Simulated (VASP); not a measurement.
The cell holds one Cu (fcc) (210) slab, with vacuum along c, ions free to move until forces fall under 0.03 eV/Å, no reconstruction beyond this cell, dipole correction on.

```
CELL_PARAMETERS angstrom
      4.44767     0.00000     0.00000
      2.96511     3.31509     0.00000
      0.00000     0.00000    29.70587
ATOMIC_POSITIONS crystal
  Cu 0.44818 0.44818 0.27134
  Cu 0.75028 0.75028 0.29446
  Cu 0.05239 0.05239 0.32010
  Cu 0.34825 0.34825 0.34939
  Cu 0.64904 0.64904 0.37675
  Cu 0.95072 0.95072 0.40390
  Cu 0.25135 0.25135 0.43122
  Cu 0.55040 0.55040 0.45892
  Cu 0.84985 0.84985 0.48650
  Cu 0.15015 0.15015 0.51350
  Cu 0.44960 0.44960 0.54108
  Cu 0.74865 0.74865 0.56878
  Cu 0.04928 0.04928 0.59610
  Cu 0.35096 0.35096 0.62325
  Cu 0.65175 0.65175 0.65061
  Cu 0.94761 0.94761 0.67990
  Cu 0.24972 0.24972 0.70554
  Cu 0.55182 0.55182 0.72866
```

Method: PBE GGA, VASP's PBE PAW potentials (set 64) (plane waves; VASP). Numerical set-up: 400 eV cut-off, 8×8×1 Γ-centred mesh, first-order Methfessel-Paxton smearing of 0.10 eV, potentials Cu.

Slab and bulk use different k-meshes, so the surface energy is good to a few per cent at best.

### Question
Predict its surface energy, work function, band gap (on the k-mesh).

### Answer

```
Quantity                                                    Result
------------------------  ----------------------------------------
surface energy                                           1.58 J/m²
work function                                              4.30 eV
band gap (on the k-mesh)  none (metal, semimetal or under 0.01 eV)
```

The cell is a thin slab with vacuum, built from Cu (fcc): (210) face.
